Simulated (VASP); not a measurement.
The input files of a VASP run:

### INCAR
```
SYSTEM = Mg
PREC = Accurate
ENCUT = 400
EDIFF = 1E-6
NELM = 100
ALGO = Normal
LREAL = .FALSE.
LASPH = .TRUE.
ISMEAR = 1
SIGMA = 0.1
GGA = PE
LWAVE = .FALSE.
LCHARG = .FALSE.
ISIF = 2
IBRION = 2
NSW = 0
EDIFFG = -0.01
```

### KPOINTS
```
Automatic mesh
0
Gamma
10 10 6
0 0 0
```

**POSCAR**
```
Mg
1
    1.6050000000    -2.7799420000     0.0000000000
    1.6050000000     2.7799420000     0.0000000000
    0.0000000000     0.0000000000     5.2100000000
Mg
2
Direct
  0.3617231842   0.7130431709   0.2500000000
  0.6666670000   0.3333330000   0.7500000000
```

POTCAR, in this order: Mg (PBE.64 set). Program: vasp_std.

What VASP printed:

### standard output
```
 POSCAR found type information on POSCAR Mg
 POSCAR found :  1 types and       2 ions
 Reading from existing POTCAR
 Reading from existing POTCAR
 LDA part: xc-table for (Slater+PW92), standard interpolation
 POSCAR, INCAR and KPOINTS ok, starting setup
 WAVECAR not read
 entering main loop
       N       E                     dE             d eps       ncg     rms          rms(c)
DAV:   1    -0.501030229125E+00   -0.50103E+00   -0.11144E+03  2496   0.382E+02
DAV:   2    -0.299545266646E+01   -0.24944E+01   -0.23612E+01  3276   0.252E+01
DAV:   3    -0.301379278366E+01   -0.18340E-01   -0.17813E-01  3498   0.291E+00
DAV:   4    -0.301384327610E+01   -0.50492E-04   -0.50479E-04  3384   0.127E-01
DAV:   5    -0.301384349658E+01   -0.22047E-06   -0.22090E-06  3390   0.616E-03    0.942E-01
DAV:   6    -0.300783783435E+01    0.60057E-02   -0.64662E-04  3090   0.274E-01    0.604E-01
DAV:   7    -0.300050125167E+01    0.73366E-02   -0.25483E-03  2688   0.478E-01    0.338E-02
DAV:   8    -0.300051409247E+01   -0.12841E-04   -0.15119E-05  3858   0.320E-02    0.742E-03
DAV:   9    -0.300051274376E+01    0.13487E-05   -0.11946E-06  2646   0.763E-03    0.603E-04
DAV:  10    -0.300051251091E+01    0.23285E-06   -0.77238E-09  1728   0.722E-04
   1 F= -.30005125E+01 E0= -.30001739E+01  d E =-.101591E-02
```

File OUTCAR:
```
------------------------ aborting loop because EDIFF is reached ----------------------------------------
  FORCE on cell =-STRESS in cart. coord.  units (eV):
  Direction    XX          YY          ZZ          XY          YZ          ZX
  --------------------------------------------------------------------------------------
  Total       -0.1873781     -0.2677635      0.1385734      0.0989092      0.0000000      0.0000000
  in kB       -6.4572994     -9.2274861      4.7754228      3.4085443      0.0000000      0.0000000
  external PRESSURE =      -3.6364542 kB  Pullay stress =       0.0000000 kB
  volume of cell :       46.49
      direct lattice vectors                 reciprocal lattice vectors
     1.605000000 -2.779942000  0.000000000     0.311526480 -0.179859868  0.000000000
     1.605000000  2.779942000  0.000000000     0.311526480  0.179859868  0.000000000
     0.000000000  0.000000000  5.210000000     0.000000000  0.000000000  0.191938580
 POSITION                                       TOTAL-FORCE (eV/Angst)
 -----------------------------------------------------------------------------------
      1.72500      0.97665      1.30250        -0.085941     -0.040633      0.000000
      1.60500     -0.92665      3.90750         0.085941      0.040633      0.000000
 -----------------------------------------------------------------------------------
    total drift:                               -0.000000     -0.000000     -0.000000
  FREE ENERGIE OF THE ION-ELECTRON SYSTEM (eV)
  ---------------------------------------------------
  free  energy   TOTEN  =        -3.0005125109 eV

  energy  without entropy=       -2.9994965963  energy(sigma->0) =       -3.00017387
```
(Selected blocks of OUTCAR.)

Q: The run ends quietly. Is anything wrong with it?

A: The cause: NSW = 0, so the ions never move. The run ends without an error. Against the sound run, the energy per atom (σ→0) increases by 0.003 eV/atom; the pressure rises by 0.04 GPa; the largest force goes up by 0.091 eV/Å. To mend it, set NSW = 40.

The mended run (PBE GGA, plane waves, VASP's PBE PAW potentials (set 64)) converges, and its OSZICAR ends with
```
   6 F= -.30064619E+01 E0= -.30060688E+01  d E =-.594937E-02
```

The compound is Mg in the hcp structure. The cell was not relaxed at this level, atoms are displaced from their ideal sites.
